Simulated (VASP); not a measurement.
Here is a VASP 6.6.1 calculation.

INCAR

```
  PREC = Normal
  ENCUT = 520
  EDIFF = 1E-4
  ISMEAR = 0
  SIGMA = 0.15
  LREAL = F
  LASPH = T
  NELM = 60
  ALGO = Fast
  ISIF = 3
  LWAVE = F
  LCHARG = F
  GGA = PE
  IBRION = 2
  NSW = 24
  EDIFFG = -0.08
```

File KPOINTS:

```
Automatic mesh
0
Gamma
  4 4 2
```

Contents of POSCAR:

```
Nb2SnSe
1.0
    4.7481369700      0.0000000000      0.0000000000
   -2.3740684900      4.1120072400      0.0000000000
    0.0000000000      0.0000000000      9.0309012300
Nb Sn Se
4 2 2
Direct
    0.6666666700      0.3333333300      0.4137892400
    0.3333333300      0.6666666700      0.9137892400
    0.6666666700      0.3333333300      0.0862107600
    0.3333333300      0.6666666700      0.5862107600
    0.0000000000      0.0000000000      0.7500000000
    0.0000000000      0.0000000000      0.2500000000
    0.3333333300      0.6666666700      0.2500000000
    0.6666666700      0.3333333300      0.7500000000
```

Potentials or basis: VASP PAW PBE potentials, release 64 (Nb_sv, Sn_d, Se).

Command:

```sh
$ cat potpaw_PBE.64/Nb_sv/POTCAR potpaw_PBE.64/Sn_d/POTCAR potpaw_PBE.64/Se/POTCAR > POTCAR
$ mpirun -np 1 vasp_std > vasp.out
```

Problem. Predict the relaxed volume.

Solution. 20.10 Å³/atom.

Problem. What does it give for the space group after relaxing (to 0.05 Å)?

Solution. P6_3/mmc (No. 194).

Forces in eV/Å, atoms in the order of the input:
```
Nb   0.000  0.000 -0.061
Nb   0.000  0.000 -0.061
Nb   0.000  0.000  0.061
Nb   0.000  0.000  0.061
Sn   0.000  0.000  0.000
Sn   0.000  0.000  0.000
Se   0.000  0.000  0.000
Se   0.000  0.000  0.000
```

Caveat: the k mesh is coarse (spacing up to 0.38 Å⁻¹), so the values aren't converged; the relaxation stopped at a loose force limit of 0.08 eV/Å, so its end isn't a converged minimum.

Time and hardware: the PBE cell relaxation behind this (8 atoms in its input) took 7 min on one MPI rank of Intel Xeon 6975P-C (Granite Rapids). The host was shared with other jobs, which can slow a run.
